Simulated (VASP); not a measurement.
OSZICAR of a VASP run on B:

### OSZICAR
```
       N       E                     dE             d eps       ncg     rms           ort
SDA:   1    -0.159609803480E+01   -0.15961E+01    0.00000E+00     6   0.178E-01   0.000E+00
CGA:   2    -0.160305068550E+01   -0.69527E-02   -0.69566E-02     6   0.259E-02  -0.204E-04
SDA:   3    -0.162503157994E+01   -0.21981E-01   -0.22008E-01     6   0.179E+00  -0.199E-01
SDA:   4    -0.191614980043E+01   -0.29112E+00   -0.29975E+00     6   0.226E+00  -0.123E+00
CGA:   5    -0.197534391188E+01   -0.59194E-01   -0.58891E-01     6   0.244E-01   0.219E-03
CGA:   6    -0.198834536950E+01   -0.13001E-01   -0.12998E-01     6   0.465E-02   0.247E-04
CGA:   7    -0.198993624833E+01   -0.15909E-02   -0.15907E-02     6   0.494E-03  -0.255E-05
CGA:   8    -0.199015137045E+01   -0.21512E-03   -0.21512E-03     6   0.756E-04   0.563E-06
CGA:   9    -0.199017932180E+01   -0.27951E-04   -0.27969E-04     6   0.845E-05   0.323E-06
CGA:  10    -0.199018311110E+01   -0.37893E-05   -0.37895E-05     6   0.146E-05  -0.710E-08
CGA:  11    -0.199018375200E+01   -0.64090E-06   -0.64035E-06     6   0.230E-06   0.344E-07
   1 F= -.19901838E+01 E0= -.19901838E+01  d E =-.154714E-22  mag=     1.0000
```

### Question
Which electronic solver shows in the log?

### Answer
It is all-band conjugate gradients (ALGO = All or Conjugate): the CGA lines are conjugate-gradient steps, and the SDA lines (steps 1, 3 and 4) are steepest-descent steps of the same solver. The INCAR had ALGO = All.

### Question
How was spin treated?

### Answer
Collinear spin (ISPIN = 2): the summary line carries one mag value, 1.00 μB in the cell.

### Question
Can the final energy be trusted as converged?

### Answer
The calculation finished and met its thresholds. It stopped with EDIFF = 1E-6, NELM = 200 (TPSS meta-GGA, plane waves, VASP's PBE PAW potentials (set 64)). Meeting the thresholds doesn't by itself prove that a state is the lowest.

The cell is a free atom in a box. The total moment is imposed (NUPDOWN = 1), which fits the one unpaired 2p electron of boron's ground state.
